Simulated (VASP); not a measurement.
Calculation: r2SCAN meta-GGA, VASP's PBE PAW potentials (set 64) (plane waves; VASP).

VASP ran on this input.

### KPOINTS
```
Automatic mesh
0
G
  11 11 11
0 0 0
```

**KPOINTS_OPT**
```
k-points along high-symmetry lines
10
Line-mode
Reciprocal
  0.000000   0.000000   0.000000 ! GAMMA
  0.500000   0.000000   0.500000 ! X

  0.500000   0.000000   0.500000 ! X
  0.625000   0.250000   0.625000 ! U

  0.375000   0.375000   0.750000 ! K
  0.000000   0.000000   0.000000 ! GAMMA

  0.000000   0.000000   0.000000 ! GAMMA
  0.500000   0.500000   0.500000 ! L

  0.500000   0.500000   0.500000 ! L
  0.500000   0.250000   0.750000 ! W

  0.500000   0.250000   0.750000 ! W
  0.500000   0.000000   0.500000 ! X
```

INCAR:
```
! general
SYSTEM  = Al2O
PREC    = Accurate
ENCUT   = 520   ! plane-wave cut-off (eV)
LREAL   = .False.   ! projection in real space or not
LASPH   = .True.   ! aspherical one-centre terms

! electronic loop
EDIFF   = 1E-7
NELM    = 100   ! most electronic steps
ALGO    = Normal   ! blocked Davidson
LMIXTAU = .True.

! smearing
ISMEAR  = -5

! functional
METAGGA = R2SCAN

! ions
ISIF    = 2   ! forces and stress, cell fixed

! output
LWAVE   = .False.
LCHARG  = .False.
LORBIT  = 11   ! lm-projected
NEDOS   = 601   ! DOS grid
```

POSCAR:
```
Al2O
1
    0.0000000000     2.8059429219     2.8059429219
    2.8059429219     0.0000000000     2.8059429219
    2.8059429219     2.8059429219     0.0000000000
O Al
1 2
Direct
  0.0000000000   0.0000000000   0.0000000000
  0.2500000000   0.2500000000   0.2500000000
  0.7500000000   0.7500000000   0.7500000000
```

POTCAR, in this order: O Al (PBE.64 set). Program: vasp_std.

Output

OSZICAR:
```
       N       E                     dE             d eps       ncg     rms          rms(c)
DAV:   1     0.173277302627E+02    0.17328E+02   -0.51359E+03  1120   0.104E+03
DAV:   2    -0.214311849266E+02   -0.38759E+02   -0.36819E+02  1554   0.147E+02
DAV:   3    -0.238893562137E+02   -0.24582E+01   -0.24271E+01  1284   0.400E+01
DAV:   4    -0.239130032838E+02   -0.23647E-01   -0.23683E-01  1286   0.432E+00
DAV:   5    -0.239133603333E+02   -0.35705E-03   -0.35799E-03  1264   0.558E-01    0.843E+00
DAV:   6    -0.185348468325E+02    0.53785E+01   -0.15745E+01  1258   0.280E+01    0.525E+00
DAV:   7    -0.185197471034E+02    0.15100E-01   -0.26710E+00  1140   0.112E+01    0.180E+00
DAV:   8    -0.187242487646E+02   -0.20450E+00   -0.61295E-01  1134   0.699E+00    0.797E-01
DAV:   9    -0.186281195353E+02    0.96129E-01   -0.20714E-01  1166   0.379E+00    0.145E-01
DAV:  10    -0.186626337467E+02   -0.34514E-01   -0.53046E-02  1170   0.298E+00    0.158E-01
DAV:  11    -0.186296014943E+02    0.33032E-01   -0.69664E-02  1134   0.327E+00    0.939E-02
DAV:  12    -0.186422869188E+02   -0.12685E-01   -0.10676E-02  1138   0.111E+00    0.420E-02
DAV:  13    -0.186416441983E+02    0.64272E-03   -0.19835E-04  1286   0.140E-01    0.443E-02
DAV:  14    -0.186423027651E+02   -0.65857E-03   -0.21793E-04  1168   0.124E-01    0.330E-02
DAV:  15    -0.186432779122E+02   -0.97515E-03   -0.19559E-03  1128   0.436E-01    0.175E-02
DAV:  16    -0.186435100864E+02   -0.23217E-03   -0.22880E-04  1160   0.185E-01    0.957E-03
DAV:  17    -0.186435079422E+02    0.21442E-05   -0.53973E-06  1322   0.218E-02    0.465E-03
DAV:  18    -0.186435116677E+02   -0.37255E-05   -0.40094E-06  1172   0.242E-02    0.216E-03
DAV:  19    -0.186435110410E+02    0.62667E-06   -0.42742E-07  1172   0.732E-03    0.935E-04
DAV:  20    -0.186435120769E+02   -0.10359E-05   -0.18535E-07  1092   0.561E-03    0.829E-04
DAV:  21    -0.186435110932E+02    0.98370E-06   -0.11489E-07   630   0.385E-03    0.779E-04
DAV:  22    -0.186435114578E+02   -0.36461E-06   -0.17883E-08   602   0.151E-03    0.513E-04
DAV:  23    -0.186435114774E+02   -0.19550E-07   -0.10246E-08   596   0.914E-04
   1 F= -.18643511E+02 E0= -.18643511E+02  d E =0.000000E+00
       N       E                     dE             ncg
       N       E                     dE             ncg
```

**OUTCAR**
```
------------------------ aborting loop because EDIFF is reached ----------------------------------------
  FORCE on cell =-STRESS in cart. coord.  units (eV):
  Direction    XX          YY          ZZ          XY          YZ          ZX
  --------------------------------------------------------------------------------------
  Total        0.0773896      0.0773896      0.0773896     -0.0000000     -0.0000000     -0.0000000
  in kB        2.8062519      2.8062519      2.8062519     -0.0000000     -0.0000000     -0.0000000
  external PRESSURE =       2.8062519 kB  Pullay stress =       0.0000000 kB
  volume of cell :       44.18
      direct lattice vectors                 reciprocal lattice vectors
     0.000000000  2.805942922  2.805942922    -0.178193218  0.178193218  0.178193218
     2.805942922  0.000000000  2.805942922     0.178193218 -0.178193218  0.178193218
     2.805942922  2.805942922  0.000000000     0.178193218  0.178193218 -0.178193218
 POSITION                                       TOTAL-FORCE (eV/Angst)
 -----------------------------------------------------------------------------------
      0.00000      0.00000      0.00000        -0.000000      0.000000     -0.000000
      1.40297      1.40297      1.40297         0.000000      0.000000      0.000000
      4.20891      4.20891      4.20891        -0.000000     -0.000000     -0.000000
 -----------------------------------------------------------------------------------
    total drift:                                0.000000     -0.000000     -0.000000
  FREE ENERGIE OF THE ION-ELECTRON SYSTEM (eV)
  ---------------------------------------------------
  free  energy   TOTEN  =       -18.6435114774 eV

  energy  without entropy=      -18.6435114774  energy(sigma->0) =      -18.64351148

 total charge

# of ion       s       p       d       tot
------------------------------------------
    1        1.628   3.277   0.000   4.905
    2        0.497   0.242   0.000   0.739
    3        0.497   0.242   0.000   0.739
--------------------------------------------------
tot          2.623   3.761   0.000   6.384
```
(Selected blocks of OUTCAR.)

For a metal the tetrahedron method with Blöchl corrections gives inexact stress and forces.

The structure comes from a measured Al2O entry (Fm-3m) of the Crystallography Open Database, whose conditions weren't checked. It was relaxed first, which changed the volume by +43 %. So large a change means that the cell run here doesn't represent the crystal of that entry: take it as a hypothetical antifluorite Al2O, held in cubic symmetry.
